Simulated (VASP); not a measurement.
Method: PBE GGA, VASP's PBE PAW potentials (set 64) (plane waves; VASP 6.6.1).

The input files of a VASP run:

### POSCAR
```
VN
1
    0.0000000000     2.0624650000     2.0624650000
    2.0624650000     0.0000000000     2.0624650000
    2.0624650000     2.0624650000     0.0000000000
V N
1 1
Direct
  0.0000000000   0.0000000000   0.0000000000
  0.5000000000   0.5000000000   0.5000000000
```

File KPOINTS:
```
Automatic mesh
0
Gamma
5 5 5
0 0 0
```

**INCAR**
```
SYSTEM = VN
PREC = Accurate; ENCUT = 400; LREAL = F
LASPH = T
EDIFF = 1E-6; NELM = 100; ALGO = Normal
LMAXMIX = 4
ISMEAR = 1; SIGMA = 0.05
GGA = PE
ISIF = 2
LWAVE = F; LCHARG = F
```

POTCAR, in this order: V_sv N (PBE.64 set). Program: vasp_std.

At this cut-off the stress carries a Pulay error, which pulls relaxed volumes low. Gaps are read on the run's mesh, which can miss a band edge.

### Question
What does the run give for the energy per atom (σ→0), pressure, band gap (on the k-mesh)?

### Answer

```json
{
  "energy per atom (σ→0)": "-9.676 eV/atom",
  "band gap (on the k-mesh)": "none (metal, semimetal or under 0.01 eV)",
  "pressure": "-7.25 GPa"
}
```

File OSZICAR:
```
...
DAV:   8    -0.193713821503E+02    0.11112E+00   -0.67116E-01   273   0.126E+01    0.117E+00
DAV:   9    -0.193537040653E+02    0.17678E-01   -0.46803E-02   278   0.320E+00    0.354E-01
DAV:  10    -0.193526014712E+02    0.11026E-02   -0.52284E-03   315   0.964E-01    0.293E-01
DAV:  11    -0.193524246033E+02    0.17687E-03   -0.16385E-03   265   0.524E-01    0.146E-01
DAV:  12    -0.193524025935E+02    0.22010E-04   -0.48034E-04   260   0.284E-01    0.657E-02
DAV:  13    -0.193523880259E+02    0.14568E-04   -0.56301E-05   260   0.104E-01    0.546E-03
DAV:  14    -0.193523880475E+02   -0.21530E-07   -0.48996E-07   140   0.867E-03
   1 F= -.19352388E+02 E0= -.19351728E+02  d E =-.197993E-02
```

The structure comes from a computed database's VN entry; how it stands against other phases isn't given here. The cell was not relaxed at this level. The k-mesh is coarse (spacing up to 0.53 per Å, 2π included), so the numbers may not be converged in it. The run is one of a series of settings (KPOINTS 5×5×5 Γ-centred mesh against the base run), some of them coarse on purpose. The run is not spin-polarised, so no magnetic state was tried. VASP warned that the highest band is occupied, so more bands are needed.
